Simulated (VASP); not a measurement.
# Ca2CrO4 (I4/mmm) in VASP: single point with PBEsol

Aim: the single point of Ca2CrO4 with PBEsol.

Program: VASP 6.6.1. These are calculated values, not measurements. Logs are shortened: lines on timing, memory, paths and dates and some standing lists are left out, and cuts for length are marked.

## Step 1: The cell of the first run

The structure is tetragonal, space group I4/mmm (No. 139). The conventional cell has a = 3.689 Å, b = 3.689 Å, c = 12.103 Å, α = 90.00°, β = 90.00°, γ = 90.00°. Ca (site symmetry 4mm) has 9 O at 2.31 to 2.62 Å and 4 Cr at 3.15 Å within 3.2 Å. Cr (site symmetry 4/mmm) has 6 O at 1.84 to 1.97 Å within 2.4 Å. O (site symmetry mmm) has 2 Cr at 1.84 Å within 2.4 Å. O (site symmetry 4mm) has 1 Cr at 1.97 Å and 5 Ca at 2.31 to 2.62 Å and 4 O at 2.70 Å within 2.8 Å.

## Step 2: Single point, PBEsol, collinear spin, ferromagnetic start

INCAR reads:

```
ALGO = Normal ; EDIFF = 1E-6
ENCUT = 700 ; GGA = PS
GGA_COMPAT = F ; ISIF = 2
ISMEAR = -1 ; ISPIN = 2
ISYM = -1 ; KPAR = 1
LASPH = T ; LCHARG = T
LELF = T ; LMAXMIX = 4
LORBIT = 11 ; LREAL = F
LVHAR = T ; LWAVE = F
MAGMOM = 0 0 1.6 0 0 0 0 ; NBANDS = 41
NELM = 200 ; PREC = Accurate
SIGMA = 0.1027
```

KPOINTS reads:

```
explicit points
63
Reciprocal
  0.10000000   0.10000000   0.10000000 2
  0.10000000   0.10000000   0.30000000 2
  0.10000000   0.10000000   0.50000000 2
  0.10000000   0.10000000   0.70000000 2
  0.10000000   0.10000000   0.90000000 2
  0.10000000   0.30000000   0.10000000 2
  0.10000000   0.30000000   0.30000000 2
  0.10000000   0.30000000   0.50000000 2
  0.10000000   0.30000000   0.70000000 2
  0.10000000   0.30000000   0.90000000 2
  0.10000000   0.50000000   0.10000000 2
  0.10000000   0.50000000   0.30000000 2
  0.10000000   0.50000000   0.50000000 2
  0.10000000   0.50000000   0.70000000 2
  0.10000000   0.50000000   0.90000000 2
  0.10000000   0.70000000   0.10000000 2
  0.10000000   0.70000000   0.30000000 2
  0.10000000   0.70000000   0.50000000 2
  0.10000000   0.70000000   0.70000000 2
  0.10000000   0.70000000   0.90000000 2
  0.10000000   0.90000000   0.10000000 2
  0.10000000   0.90000000   0.30000000 2
  0.10000000   0.90000000   0.50000000 2
  0.10000000   0.90000000   0.70000000 2
  0.10000000   0.90000000   0.90000000 2
  0.30000000   0.10000000   0.10000000 2
  0.30000000   0.10000000   0.30000000 2
  0.30000000   0.10000000   0.50000000 2
  0.30000000   0.10000000   0.70000000 2
  0.30000000   0.10000000   0.90000000 2
  0.30000000   0.30000000   0.10000000 2
  0.30000000   0.30000000   0.30000000 2
  0.30000000   0.30000000   0.50000000 2
  0.30000000   0.30000000   0.70000000 2
  0.30000000   0.30000000   0.90000000 2
  0.30000000   0.50000000   0.10000000 2
  0.30000000   0.50000000   0.30000000 2
  0.30000000   0.50000000   0.50000000 2
  0.30000000   0.50000000   0.70000000 2
  0.30000000   0.50000000   0.90000000 2
  0.30000000   0.70000000   0.10000000 2
  0.30000000   0.70000000   0.30000000 2
  0.30000000   0.70000000   0.50000000 2
  0.30000000   0.70000000   0.70000000 2
  0.30000000   0.70000000   0.90000000 2
  0.30000000   0.90000000   0.10000000 2
  0.30000000   0.90000000   0.30000000 2
  0.30000000   0.90000000   0.50000000 2
  0.30000000   0.90000000   0.70000000 2
  0.30000000   0.90000000   0.90000000 2
  0.50000000   0.10000000   0.10000000 2
  0.50000000   0.10000000   0.30000000 2
  0.50000000   0.10000000   0.50000000 2
  0.50000000   0.10000000   0.70000000 2
  0.50000000   0.10000000   0.90000000 2
  0.50000000   0.30000000   0.10000000 2
  0.50000000   0.30000000   0.30000000 2
  0.50000000   0.30000000   0.50000000 2
  0.50000000   0.30000000   0.70000000 2
  0.50000000   0.30000000   0.90000000 2
  0.50000000   0.50000000   0.10000000 2
  0.50000000   0.50000000   0.30000000 2
  0.50000000   0.50000000   0.50000000 1
```

POSCAR reads:

```
Ca2CrO4
1.0
    0.0000000000      3.6885595100      0.0000000000
    3.6885595100      0.0000000000      0.0000000000
    1.8442792600      1.8442792600     -6.0516764200
Ca Cr O
2 1 4
Direct
    0.3538000000      0.3538000000      0.2924000000
    0.6462000000      0.6462000000      0.7076000000
    0.0000000000      0.0000000000      0.0000000000
    0.5000000000      0.0000000000      0.0000000000
    0.0000000000      0.5000000000      0.0000000000
    0.1630000000      0.1630000000      0.6740000000
    0.8370000000      0.8370000000      0.3260000000
```

Potentials or basis: VASP PAW PBE potentials, release 64 (Ca_sv, Cr_pv, O).

On the command line:

```console
$ cat potpaw_PBE.64/Ca_sv/POTCAR potpaw_PBE.64/Cr_pv/POTCAR potpaw_PBE.64/O/POTCAR > POTCAR
$ mpirun -np 4 vasp_std > vasp.out
```

OUTCAR:

```text
EDIFF = 1E-6
   ENCUT = 700
   GGA = PS
   ISIF = 2
   ISMEAR = -1
   ISPIN = 2
   ISYM = -1
   LASPH = T
   LORBIT = 11
   LREAL = F
   NELM = 200
   PREC = Accurate

 ion  position               nearest neighbor table
   1  0.354  0.354  0.292-   6 2.31   5 2.56   4 2.56   4 2.56   5 2.56   3 3.15   3 3.15   3 3.15
                             3 3.15
   2  0.646  0.646  0.708-   7 2.31   5 2.56   4 2.56   4 2.56   5 2.56   3 3.15   3 3.15   3 3.15
                             3 3.15
   3  0.000  0.000  0.000-   4 1.84   5 1.84   5 1.84   4 1.84   6 1.97   7 1.97   1 3.15   2 3.15
                             1 3.15   2 3.15   1 3.15   2 3.15   2 3.15   1 3.15
   4  0.500  0.000  0.000-   3 1.84   3 1.84   1 2.56   2 2.56   1 2.56   2 2.56
   5  0.000  0.500  0.000-   3 1.84   3 1.84   1 2.56   2 2.56   2 2.56   1 2.56
   6  0.163  0.163  0.674-   3 1.97   1 2.31
   7  0.837  0.837  0.326-   3 1.97   2 2.31

IMPORTANT INFORMATION: All symmetrisations will be switched off!
NOSYMM: (Re-)initialisation of all symmetry stuff for point group C_1.

----------------------------------------------------------------------------------------

                                     Primitive cell

  volume of cell :      82.3359

  direct lattice vectors                    reciprocal lattice vectors
     0.000000000  3.688559510  0.000000000     0.000000000  0.271108544  0.082621712
     3.688559510  0.000000000  0.000000000     0.271108544  0.000000000  0.082621712
     1.844279260  1.844279260 -6.051676420     0.000000000  0.000000000 -0.165243468

  length of vectors
     3.688559510  3.688559510  6.589804206     0.283418754  0.283418754  0.165243468

  position of ions in fractional coordinates (direct lattice)
     0.353800000  0.353800000  0.292400000
     0.646200000  0.646200000  0.707600000
     0.000000000  0.000000000  0.000000000
     0.500000000  0.000000000  0.000000000
     0.000000000  0.500000000  0.000000000
     0.163000000  0.163000000  0.674000000
     0.837000000  0.837000000  0.326000000

  ion indices of the primitive-cell ions
   primitive index   ion index
                 1           1
                 2           2
                 3           3
                 4           4
                 5           5
                 6           6
                 7           7

----------------------------------------------------------------------------------------

 KPOINTS: explicit points

Read explicit list of k-points.

 Found     63 k-points:

[... 84 lines left out ...]

 Free energy of the ion-electron system (eV)
  ---------------------------------------------------
  ext. energy  EPLUGINS =         0.00000000
  ---------------------------------------------------
  free energy    TOTEN  =       -53.84047914 eV

  energy without entropy =      -53.75770935  energy(sigma->0) =      -53.79909425

 E-fermi :   4.8277     XC(G=0): -11.3457

 val. band max:        4.8252854235   @ k =   0.3000   0.3000   0.7000
 cond. band min:       4.8397858503   @ k =   0.3000   0.7000   0.5000
 fundamental gap:      0.0145004267
 Fermi energy:         4.8276942921

 spin component 1

 k-point     1 :       0.1000    0.1000    0.1000
  band No.  band energies     occupation
      1     -40.1401      1.00000
      2     -40.1401      1.00000
      3     -39.8995      1.00000
      4     -34.5060      1.00000
      5     -34.4645      1.00000
      6     -16.2553      1.00000
[... 1021 lines left out ...]
     39      10.7894      0.00000
     40      10.9059      0.00000

 [... further k-points ...]

 spin component 2

 k-point     1 :       0.1000    0.1000    0.1000
  band No.  band energies     occupation
      1     -38.3078      1.00000
      2     -38.3077      1.00000
      3     -37.9524      1.00000
      4     -34.5019      1.00000
      5     -34.4603      1.00000
      6     -16.2380      1.00000
[... 1021 lines left out ...]
     39      10.9696      0.00000
     40      11.2269      0.00000

 [... further k-points ...]

 [bands above 40 left out]

------------------------ aborting loop because EDIFF is reached ----------------------------------------

  FORCE on cell =-STRESS in cart. coord.  units (eV):
  Direction    XX          YY          ZZ          XY          YZ          ZX
  --------------------------------------------------------------------------------------
  -------------------------------------------------------------------------------------
  Total       -1.5416507     -1.5416603     -2.9895603     -0.0001863     -0.0001065     -0.0001061
  in kB      -29.9990345    -29.9992209    -58.1739585     -0.0036249     -0.0020717     -0.0020644
  external PRESSURE =     -39.3907380 kB  Pullay stress =       0.0000000 kB

 VOLUME and BASIS-vectors are now :
 -----------------------------------------------------------------------------
  energy-cutoff  :      700.00
  volume of cell :       82.34
      direct lattice vectors                 reciprocal lattice vectors
     0.000000000  3.688559510  0.000000000     0.000000000  0.271108544  0.082621712
     3.688559510  0.000000000  0.000000000     0.271108544  0.000000000  0.082621712
     1.844279260  1.844279260 -6.051676420     0.000000000  0.000000000 -0.165243468

 POSITION                                       TOTAL-FORCE (eV/Angst)
 -----------------------------------------------------------------------------------
      1.84428      1.84428     -1.76951         0.000060      0.000060     -0.168277
      3.68856      3.68856     -4.28217        -0.000060     -0.000060      0.168277
      0.00000      0.00000      0.00000         0.000000      0.000000     -0.000001
      0.00000      1.84428      0.00000        -0.000000     -0.000000     -0.000000
      1.84428      0.00000      0.00000         0.000001      0.000000     -0.000000
      1.84428      1.84428     -4.07883        -0.000069     -0.000070     -0.033809
      3.68856      3.68856     -1.97285         0.000069      0.000070      0.033810
 -----------------------------------------------------------------------------------
    total drift:                               -0.000002     -0.000001      0.000002

  FREE ENERGIE OF THE ION-ELECTRON SYSTEM (eV)
  ---------------------------------------------------
  free  energy   TOTEN  =       -53.8404791396 eV

  energy  without entropy=      -53.7577093541  energy(sigma->0) =      -53.79909425

 total charge

# of ion       s       p       d       tot
------------------------------------------
    1        2.025   5.858   0.256   8.139
    2        2.025   5.858   0.256   8.139
    3        0.382   6.525   4.137  11.043
    4        1.557   3.499   0.000   5.056
    5        1.557   3.499   0.000   5.056
    6        1.546   3.412   0.000   4.959
    7        1.546   3.412   0.000   4.959
--------------------------------------------------
tot         10.638  32.064   4.650  47.352

 magnetization (x)

# of ion       s       p       d       tot
------------------------------------------
    1        0.000  -0.000   0.005   0.005
    2        0.000  -0.000   0.005   0.005
    3        0.007   0.014   1.740   1.761
    4       -0.002   0.001   0.000  -0.001
    5       -0.002   0.001   0.000  -0.001
    6        0.001   0.036   0.000   0.037
    7        0.001   0.036   0.000   0.037
--------------------------------------------------
tot          0.006   0.087   1.750   1.843
```

It took 3 min on 4 MPI ranks of Intel Xeon Platinum 8488C (Sapphire Rapids), shared host; peak memory 0.3 GiB.

What came out:

```
Free energy                                           : -53.8405 eV
Pressure                                              : -3.9 GPa
Largest force                                         : 0.168 eV/Å
Band gap on the k mesh                                : zero (filled and empty bands overlap)
Net moment                                            : 1.97 μB per cell
Site moments                                          : Ca +0.01; Cr +1.76; O -0.00, +0.04 (each value once) μB
Valence electrons inside the program's atomic spheres : Ca 8.14; Cr 11.04; O 5.06, 4.96 (each value once)
```

Forces on the atoms (eV/Å):
```
Ca   0.000  0.000 -0.168
Ca   0.000  0.000  0.168
Cr   0.000  0.000  0.000
O    0.000  0.000  0.000
O    0.000  0.000  0.000
O    0.000  0.000 -0.034
O    0.000  0.000  0.034
```

Levels at points of the mesh, in eV from the Fermi level:
Spin up:
| k point | band 28 | band 29 | band 30 | band 31 | band 32 | band 33 |
| --- | --- | --- | --- | --- | --- | --- |
| (0.50, 0.50, 0.50) | 0.40 | 0.43 | 0.50 | 3.18 | 4.29 | 4.58 |
Spin down:
```csv
k point,band 25,band 26,band 27,band 28,band 29,band 30
"(0.50, 0.50, 0.50)",-2.13,-1.59,-1.32,2.15,2.23,2.23
```

Caveat: the cell stands under tension; the PAW data sets were made with another functional, which shifts forces and pressure a little; a cell with one magnetic atom can't hold antiferromagnetic order, which such compounds often take; semilocal functionals often make such compounds metallic where correlation or magnetic order opens a gap, which also shifts bond lengths. With open d or f shells a metallic result of PBEsol can be an artefact of self-interaction; +U or a hybrid may open a gap.
